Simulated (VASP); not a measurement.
The input files of a VASP run:

INCAR:
```
SYSTEM = P
PREC = Accurate
ENCUT = 400
EDIFF = 1E-6
NELM = 100
ALGO = Normal
LREAL = .FALSE.
LASPH = .TRUE.
ISMEAR = 1
SIGMA = 1.5
GGA = PE
LWAVE = .FALSE.
LCHARG = .FALSE.
ISIF = 2
```

File KPOINTS:
```
Automatic mesh
0
Gamma
5 5 4
0 0 0
```

POSCAR:
```
P
1
    1.6881000000    -5.3448000000    -0.0000000000
    1.6881000000     5.3448000000     0.0000000000
    0.0000000000     0.0000000000     4.4676000000
P
4
Direct
  0.1017000000   0.8983000000   0.9194000000
  0.3983000000   0.6017000000   0.4194000000
  0.6017000000   0.3983000000   0.5806000000
  0.8983000000   0.1017000000   0.0806000000
```

POTCAR, in this order: P (PBE.64 set). Program: vasp_std.

The run wrote:

**standard output**
```
 POSCAR found type information on POSCAR P
 POSCAR found :  1 types and       4 ions
 Reading from existing POTCAR
 Reading from existing POTCAR
 LDA part: xc-table for (Slater+PW92), standard interpolation
 POSCAR, INCAR and KPOINTS ok, starting setup
 WAVECAR not read
 entering main loop
       N       E                     dE             d eps       ncg     rms          rms(c)
DAV:   1     0.531672978805E+02    0.53167E+02   -0.71414E+03   756   0.976E+02
DAV:   2    -0.178571010686E+02   -0.71024E+02   -0.68931E+02   984   0.159E+02
DAV:   3    -0.212584494733E+02   -0.34013E+01   -0.33789E+01  1046   0.379E+01
DAV:   4    -0.212986955620E+02   -0.40246E-01   -0.40483E-01   956   0.501E+00
DAV:   5    -0.212992069086E+02   -0.51135E-03   -0.51994E-03  1054   0.670E-01    0.938E+00
DAV:   6    -0.212180439359E+02    0.81163E-01   -0.42820E-02   900   0.128E+00    0.558E+00
DAV:   7    -0.211810818077E+02    0.36962E-01   -0.80354E-02   942   0.182E+00    0.194E-01
DAV:   8    -0.211813508030E+02   -0.26900E-03   -0.60617E-03   924   0.542E-01    0.107E-01
DAV:   9    -0.211814256868E+02   -0.74884E-04   -0.19339E-04  1034   0.114E-01    0.664E-02
DAV:  10    -0.211814521585E+02   -0.26472E-04    0.68229E-06   918   0.396E-02    0.238E-02
DAV:  11    -0.211814568493E+02   -0.46908E-05    0.20607E-05   912   0.262E-02    0.774E-03
DAV:  12    -0.211814555830E+02    0.12663E-05    0.16472E-05   552   0.446E-03    0.137E-03
DAV:  13    -0.211814542999E+02    0.12831E-05    0.12129E-05   540   0.210E-03    0.468E-04
DAV:  14    -0.211814534107E+02    0.88921E-06    0.87135E-06   510   0.736E-04

 -----------------------------------------------------------------------------
|                                                                             |
|               ----> ADVICE to this user running VASP <----                  |
|                                                                             |
|     Your highest band is occupied at some k-points! Unless you are          |
|     performing a calculation for an insulator or semiconductor, without     |
|     unoccupied bands, you have included TOO FEW BANDS!! Please increase     |
|     the parameter NBANDS in file INCAR to ensure that the highest band      |
|     is unoccupied at all k-points. It is always recommended to include      |
|     a few unoccupied bands to accelerate the convergence of                 |
|     molecular-dynamics runs (even for insulators or semiconductors),        |
|     since the presence of unoccupied bands improves wavefunction            |
|     prediction and helps to suppress 'band-crossings'.                      |
|                                                                             |
 -----------------------------------------------------------------------------

   1 F= -.21181453E+02 E0= -.21386962E+02  d E =0.616526E+00
```

OUTCAR:
```
------------------------ aborting loop because EDIFF is reached ----------------------------------------
  FORCE on cell =-STRESS in cart. coord.  units (eV):
  Direction    XX          YY          ZZ          XY          YZ          ZX
  --------------------------------------------------------------------------------------
  Total       -1.9472642     -0.8908848     -1.8153585      0.0000000     -0.0000000      0.0000000
  in kB      -38.6991621    -17.7050936    -36.0777205      0.0000000     -0.0000000      0.0000000
  external PRESSURE =     -30.8273254 kB  Pullay stress =       0.0000000 kB
  volume of cell :       80.62
      direct lattice vectors                 reciprocal lattice vectors
     1.688100000 -5.344800000  0.000000000     0.296190984 -0.093548870  0.000000000
     1.688100000  5.344800000  0.000000000     0.296190984  0.093548870  0.000000000
     0.000000000  0.000000000  4.467600000     0.000000000  0.000000000  0.223833826
 POSITION                                       TOTAL-FORCE (eV/Angst)
 -----------------------------------------------------------------------------------
      1.68810      4.25767      4.10751         0.000000      0.276637     -0.301753
      1.68810      1.08713      1.87371         0.000000     -0.276637     -0.301753
      1.68810     -1.08713      2.59389         0.000000      0.276637      0.301753
      1.68810     -4.25767      0.36009         0.000000     -0.276637      0.301753
 -----------------------------------------------------------------------------------
    total drift:                                0.000000     -0.000000      0.000000
  FREE ENERGIE OF THE ION-ELECTRON SYSTEM (eV)
  ---------------------------------------------------
  free  energy   TOTEN  =       -21.1814534107 eV

  energy  without entropy=      -21.7979795658  energy(sigma->0) =      -21.38696213
```
(Selected blocks of OUTCAR.)

**Question.** Read the log: what went wrong, and how is it fixed?

**Answer.** The cause: SIGMA is far too large. The run ends without an error. Against the sound run, the energy per atom (σ→0) goes up by 0.011 eV/atom; the pressure decreases by 0.77 GPa; the largest force keeps its size to about 0.001 eV/Å but changes direction. The band energies hardly move and the gap between them stays, but the smearing spreads electrons across it, so the occupations look like a metal's. To mend it, set ISMEAR = 0, set SIGMA = 0.05.

The mended run (PBE GGA, plane waves, VASP's PBE PAW potentials (set 64)) converges, and its OSZICAR ends with
```
   1 F= -.21432034E+02 E0= -.21432034E+02  d E =-.903679E-08
```

The compound is P in the black structure. The cell was not relaxed at this level. VASP's warning that the highest band is occupied comes from the wide smearing: the mended run, with the same number of bands, doesn't give it.
